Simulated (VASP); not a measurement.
Calculation: PBE GGA, VASP's PBE PAW potentials (set 64) (plane waves; VASP).

Input for VASP

File POSCAR:
```
TiSe2
1
    1.7901915645    -3.1007028166     0.0000000000
    1.7901915645     3.1007028166     0.0000000000
    0.0000000000     0.0000000000     6.7391779969
Ti Se
1 2
Direct
  0.0000000000   0.0000000000   0.0000000000
  0.3333330000   0.6666670000   0.2315680901
  0.6666670000   0.3333330000   0.7684319099
```

KPOINTS:
```
Automatic mesh
0
Gamma
10 10 5
0 0 0
```

**INCAR**
```
# general
SYSTEM   =  TiSe2
PREC     =  Accurate
ENCUT    =  520   # plane-wave cut-off (eV)
LREAL    =  .False.   # projection in real space or not
LASPH    =  .True.   # aspherical one-centre terms

# electronic loop
EDIFF    =  1E-7   # SCF stop (eV)
NELM     =  100
ALGO     =  Normal   # blocked Davidson
LMAXMIX  =  4

# smearing
ISMEAR   =  1
SIGMA    =  0.1   # width (eV)

# functional
GGA      =  PE   # PBE

# ions
IBRION   =  2   # conjugate gradients
NSW      =  30   # most ionic steps
ISIF     =  4
EDIFFG   =  -0.01

# output
LWAVE    =  .False.
LCHARG   =  .False.
```

POTCAR, in this order: Ti_sv Se (PBE.64 set). Program: vasp_std.

The run wrote:

OSZICAR:
```
       N       E                     dE             d eps       ncg     rms          rms(c)
DAV:   1     0.202134808674E+03    0.20213E+03   -0.11464E+04  1856   0.143E+03
DAV:   2     0.225112995969E+00   -0.20191E+03   -0.19994E+03  2088   0.359E+02
DAV:   3    -0.209256804139E+02   -0.21151E+02   -0.20621E+02  2976   0.105E+02
DAV:   4    -0.215230396454E+02   -0.59736E+00   -0.59711E+00  2392   0.183E+01
DAV:   5    -0.215528686067E+02   -0.29829E-01   -0.29826E-01  2952   0.319E+00    0.122E+01
DAV:   6    -0.201049474208E+02    0.14479E+01   -0.51807E+01  2584   0.495E+01    0.130E+01
DAV:   7    -0.186158448222E+02    0.14891E+01   -0.37693E+01  2616   0.386E+01    0.520E+00
DAV:   8    -0.182423323271E+02    0.37351E+00   -0.50777E+00  2344   0.161E+01    0.210E+00
DAV:   9    -0.181985070285E+02    0.43825E-01   -0.30223E-01  2272   0.413E+00    0.754E-01
DAV:  10    -0.181958929137E+02    0.26141E-02   -0.67537E-02  2600   0.179E+00    0.234E-01
DAV:  11    -0.181966461924E+02   -0.75328E-03   -0.18980E-02  2512   0.922E-01    0.208E-01
DAV:  12    -0.181959147172E+02    0.73148E-03   -0.38309E-03  2448   0.420E-01    0.517E-02
DAV:  13    -0.181959036157E+02    0.11101E-04   -0.16148E-04  2568   0.761E-02    0.239E-02
DAV:  14    -0.181958989185E+02    0.46973E-05   -0.99711E-05  2696   0.551E-02    0.637E-03
DAV:  15    -0.181959010351E+02   -0.21166E-05   -0.37917E-06  1912   0.160E-02    0.276E-03
DAV:  16    -0.181959010783E+02   -0.43240E-07   -0.91610E-08  1896   0.249E-03
   1 F= -.18195901E+02 E0= -.18195951E+02  d E =-.181959E+02
       N       E                     dE             d eps       ncg     rms          rms(c)
DAV:   1    -0.182008723937E+02   -0.49714E-02   -0.35988E-01  1856   0.298E+00    0.236E-01
DAV:   2    -0.182020713060E+02   -0.11989E-02   -0.17882E-02  1912   0.845E-01    0.157E-01
DAV:   3    -0.182019554967E+02    0.11581E-03   -0.22085E-03  2664   0.357E-01    0.785E-02
DAV:   4    -0.182019159860E+02    0.39511E-04   -0.35184E-04  2320   0.116E-01    0.601E-02
DAV:   5    -0.182019142686E+02    0.17174E-05   -0.85181E-05  1896   0.713E-02    0.136E-02
DAV:   6    -0.182019154468E+02   -0.11783E-05   -0.82887E-06  2040   0.244E-02    0.440E-03
DAV:   7    -0.182019157757E+02   -0.32883E-06   -0.22713E-07  2080   0.492E-03    0.274E-03
DAV:   8    -0.182019157703E+02    0.53378E-08   -0.15925E-07  1072   0.281E-03
   2 F= -.18201916E+02 E0= -.18201883E+02  d E =-.601469E-02
       N       E                     dE             d eps       ncg     rms          rms(c)
DAV:   1    -0.182030822805E+02   -0.11665E-02   -0.41258E-01  1856   0.319E+00    0.254E-01
DAV:   2    -0.182044507622E+02   -0.13685E-02   -0.20440E-02  1912   0.908E-01    0.170E-01
DAV:   3    -0.182043165720E+02    0.13419E-03   -0.24480E-03  2664   0.381E-01    0.849E-02
DAV:   4    -0.182042734407E+02    0.43131E-04   -0.39493E-04  2320   0.124E-01    0.654E-02
DAV:   5    -0.182042709817E+02    0.24590E-05   -0.10069E-04  1936   0.777E-02    0.146E-02
DAV:   6    -0.182042722284E+02   -0.12467E-05   -0.96785E-06  2064   0.265E-02    0.470E-03
DAV:   7    -0.182042725673E+02   -0.33888E-06   -0.29162E-07  2032   0.544E-03    0.292E-03
DAV:   8    -0.182042725575E+02    0.98107E-08   -0.18321E-07  1136   0.300E-03
   3 F= -.18204273E+02 E0= -.18204182E+02  d E =-.837148E-02
       N       E                     dE             d eps       ncg     rms          rms(c)
DAV:   1    -0.182158465291E+02   -0.11574E-01   -0.52840E-01  1856   0.780E+00    0.633E-01
DAV:   2    -0.182124716480E+02    0.33749E-02   -0.10241E-01  2144   0.230E+00    0.541E-01
DAV:   3    -0.182084514253E+02    0.40202E-02   -0.42907E-02  2512   0.148E+00    0.232E-01
DAV:   4    -0.182070817567E+02    0.13697E-02   -0.60855E-03  2200   0.495E-01    0.608E-02
DAV:   5    -0.182070829500E+02   -0.11933E-05   -0.27809E-04  2088   0.131E-01    0.190E-02
DAV:   6    -0.182070851042E+02   -0.21542E-05   -0.23251E-05  2528   0.339E-02    0.884E-03
DAV:   7    -0.182070878853E+02   -0.27811E-05   -0.42618E-06  2208   0.165E-02    0.242E-03
DAV:   8    -0.182070884228E+02   -0.53753E-06   -0.11167E-06  1976   0.770E-03    0.127E-03
DAV:   9    -0.182070885412E+02   -0.11838E-06   -0.12981E-07  1696   0.252E-03    0.331E-04
DAV:  10    -0.182070885437E+02   -0.24520E-08   -0.33169E-08   984   0.139E-03
   4 F= -.18207089E+02 E0= -.18207040E+02  d E =-.281599E-02
       N       E                     dE             d eps       ncg     rms          rms(c)
DAV:   1    -0.182324230958E+02   -0.25335E-01   -0.14110E+00  1856   0.127E+01    0.104E+00
DAV:   2    -0.182235597794E+02    0.88633E-02   -0.28162E-01  2208   0.382E+00    0.890E-01
DAV:   3    -0.182124456264E+02    0.11114E-01   -0.11522E-01  2504   0.243E+00    0.376E-01
DAV:   4    -0.182088001972E+02    0.36454E-02   -0.15575E-02  2168   0.795E-01    0.101E-01
DAV:   5    -0.182088042077E+02   -0.40105E-05   -0.71155E-04  2088   0.211E-01    0.304E-02
DAV:   6    -0.182088104260E+02   -0.62184E-05   -0.61248E-05  2616   0.536E-02    0.146E-02
DAV:   7    -0.182088182820E+02   -0.78559E-05   -0.12257E-05  2128   0.282E-02    0.405E-03
DAV:   8    -0.182088197869E+02   -0.15049E-05   -0.30784E-06  2000   0.130E-02    0.209E-03
DAV:   9    -0.182088201301E+02   -0.34322E-06   -0.38163E-07  2328   0.430E-03    0.571E-04
DAV:  10    -0.182088201549E+02   -0.24877E-07   -0.67321E-08  1192   0.200E-03
   5 F= -.18208820E+02 E0= -.18208899E+02  d E =-.454760E-02
```

File OUTCAR:
```
------------------------ aborting loop because EDIFF is reached ----------------------------------------
  FORCE on cell =-STRESS in cart. coord.  units (eV):
  Direction    XX          YY          ZZ          XY          YZ          ZX
  --------------------------------------------------------------------------------------
  Total       -0.0355124     -0.0355124     -0.0493639      0.0000000      0.0000000     -0.0000000
  in kB       -0.7604916     -0.7604917     -1.0571180      0.0000000      0.0000000     -0.0000000
  external PRESSURE =      -0.8593671 kB  Pullay stress =       0.0000000 kB
  volume of cell :       74.82
      direct lattice vectors                 reciprocal lattice vectors
     1.773676639 -3.072098116  0.000000000     0.281900313 -0.162755218  0.000000000
     1.773676639  3.072098116 -0.000000000     0.281900313  0.162755218  0.000000000
    -0.000000000 -0.000000000  6.865260949     0.000000000  0.000000000  0.145660887
  FREE ENERGIE OF THE ION-ELECTRON SYSTEM (eV)
  ---------------------------------------------------
  free  energy   TOTEN  =       -18.2088201549 eV

  energy  without entropy=      -18.2090561721  energy(sigma->0) =      -18.20889883

 reached required accuracy - stopping structural energy minimisation
```
(Selected blocks of OUTCAR.)

CONTCAR:
```
TiSe2
   1.00000000000000
     1.7736766390531584   -3.0720981155699203    0.0000000000000000
     1.7736766390531584    3.0720981155699203   -0.0000000000000000
    -0.0000000000000000   -0.0000000000000000    6.8652609486912528
  Ti              Se
     1     2
Direct
     0.0000000000000000    0.0000000000000000    1.0000000000000000
     0.3333330000000032    0.6666669999999968    0.2251724116293880
     0.6666669999999968    0.3333330000000032    0.7748275883706119
```

Without a dispersion term in the relaxation, distances and binding between the weakly bound layers, chains or molecules are unreliable, and so is what depends on them.

The compound is TiSe2 in the 1T layered structure. This cell is one point of a volume scan, at 1.03 of the reference volume. Symmetry was kept, so distortions that lower it aren't found.
